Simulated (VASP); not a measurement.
Level of theory: rev-vdW-DF2, VASP's PBE PAW potentials (set 64) (plane waves; VASP).

A VASP calculation is set up with these files.

File KPOINTS:
```
k-points along high-symmetry lines
15
Line-mode
Reciprocal
  0.000000   0.000000   0.000000 ! GAMMA
  0.500000   0.000000   0.500000 ! X

  0.500000   0.000000   0.500000 ! X
  0.625000   0.250000   0.625000 ! U

  0.375000   0.375000   0.750000 ! K
  0.000000   0.000000   0.000000 ! GAMMA

  0.000000   0.000000   0.000000 ! GAMMA
  0.500000   0.500000   0.500000 ! L

  0.500000   0.500000   0.500000 ! L
  0.500000   0.250000   0.750000 ! W

  0.500000   0.250000   0.750000 ! W
  0.500000   0.000000   0.500000 ! X
```

### INCAR
```
! general
SYSTEM   = Pd
PREC     = Accurate
ENCUT    = 520
LREAL    = .FALSE.
LASPH    = .TRUE.
ICHARG   = 11

! electronic loop
EDIFF    = 1E-7
NELM     = 100
ALGO     = Normal
LMAXMIX  = 4

! smearing
ISMEAR   = 0
SIGMA    = 0.05

! functional
GGA      = MK
LUSE_VDW = .TRUE.
AGGAC    = 0.0
PARAM1   = 0.1234568
PARAM2   = 0.7114
ZAB_VDW  = -1.8867

! output
LWAVE    = .FALSE.
LCHARG   = .FALSE.
LORBIT   = 11
```

POSCAR:
```
Pd
1
    0.0000000000     1.9545975089     1.9545975089
    1.9545975089     0.0000000000     1.9545975089
    1.9545975089     1.9545975089     0.0000000000
Pd
1
Direct
  0.0000000000   0.0000000000   0.0000000000
```

POTCAR, in this order: Pd (PBE.64 set). Program: vasp_std. Read from the step before: CHGCAR.

Output

OSZICAR:
```
       N       E                     dE             d eps       ncg     rms          rms(c)
DAV:   1     0.418263164878E+02    0.41826E+02   -0.53576E+03  1644   0.104E+03
DAV:   2    -0.258513204526E+01   -0.44411E+02   -0.43155E+02  1751   0.195E+02
DAV:   3    -0.291157686689E+01   -0.32644E+00   -0.32525E+00  1851   0.195E+01
DAV:   4    -0.291352416501E+01   -0.19473E-02   -0.19432E-02  2010   0.132E+00
DAV:   5    -0.291354619662E+01   -0.22032E-04   -0.22030E-04  1943   0.112E-01
DAV:   6    -0.291354656432E+01   -0.36769E-06   -0.36733E-06  2133   0.110E-02
DAV:   7    -0.291354657104E+01   -0.67212E-08   -0.69104E-08  1847   0.103E-03
   1 F= -.29135466E+01 E0= -.29116348E+01  d E =-.382360E-02
```

**OUTCAR**
```
 val. band max:        9.6525038504   @ k =   0.5536   0.1071   0.5536

 cond. band min:       9.6782154880   @ k =   0.5446   0.0893   0.5446



 k-point     1 :       0.0000    0.0000    0.0000
  band No.  band energies     occupation
      1       2.4018      2.00000
      2       6.6636      2.00000
      3       6.6636      2.00000
      4       6.6636      2.00000
      5       8.2443      2.00000
      6       8.2443      2.00000
      7      26.7407      0.00000
      8      31.3490      0.00000
      9      31.3490      0.00000

 k-point     2 :       0.0357    0.0000    0.0357
  band No.  band energies     occupation
      1       2.4635      2.00000
      2       6.6300      2.00000
      3       6.6912      2.00000
      4       6.6912      2.00000
      5       8.2093      2.00000
      6       8.2576      2.00000
      7      26.8077      0.00000
      8      31.1043      0.00000
      9      31.3116      0.00000

 k-point     3 :       0.0714    0.0000    0.0714
  band No.  band energies     occupation
      1       2.6460      2.00000
      2       6.5320      2.00000
      3       6.7738      2.00000
      4       6.7738      2.00000
      5       8.1086      2.00000
      6       8.2971      2.00000
      7      27.0036      0.00000
      8      30.5422      0.00000
      9      31.1717      0.00000

 k-point     4 :       0.1071    0.0000    0.1071
  band No.  band energies     occupation
      1       2.9411      2.00000
      2       6.3776      2.00000
      3       6.9099      2.00000
      4       6.9099      2.00000
      5       7.9552      2.00000
      6       8.3611      2.00000
      7      27.3131      0.00000
      8      29.9122      0.00000
      9      30.8569      0.00000

 k-point     5 :       0.1429    0.0000    0.1429
  band No.  band energies     occupation
      1       3.3317      2.00000
      2       6.1787      2.00000
      3       7.0974      2.00000
      4       7.0974      2.00000
...
```

The density is held fixed in this step, so its total energy and stress have no physical meaning.

The crystal is Pd in the fcc structure, a metal. The small distance between the printed band edges comes from the spacing of the k-points along the path and isn't a band gap. It was relaxed first.
